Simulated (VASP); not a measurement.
A run of VASP 6.6.1:

The input INCAR:

```
SYSTEM = YbS
  PREC = Accurate
  ENCUT = 520
  EDIFF = 1E-6
  ISMEAR = 0
  SIGMA = 0.05
  LREAL = .False.
  LASPH = .True.
  NELM = 60
  ALGO = Normal
  ISIF = 2
  LWAVE = .False.
  LCHARG = .False.
  GGA = PS
  NBANDS = 22
```

File KPOINTS:

```
Automatic mesh
0
Gamma
  10 10 8
  0 0 0
```

POSCAR

```
YbS
1.0
    3.7635127831      0.0000000000      0.0000000000
   -1.8817563916      3.2592976776      0.0000000000
    0.0000000000      0.0000000000      3.4975346736
Yb S
1 1
Direct
    0.0000000000      0.0000000000      0.0000000000
    0.6666666667      0.3333333333      0.5000000000
```

Potentials or basis: VASP PAW PBE potentials, release 64 (Yb, S).

Run with:

```console
$ cat potpaw_PBE.64/Yb/POTCAR potpaw_PBE.64/S/POTCAR > POTCAR
$ mpirun -np 1 vasp_std > vasp.out
```

Hardware: 1 thread of AMD EPYC 7R13 (shared host).

Problem. Estimate the wall time of this run.

Solution. Run time: 4 min on 1 thread of AMD EPYC 7R13, with other jobs on the host, peak memory 0.19 GiB. Counts: scf iterations 29, k points 70.
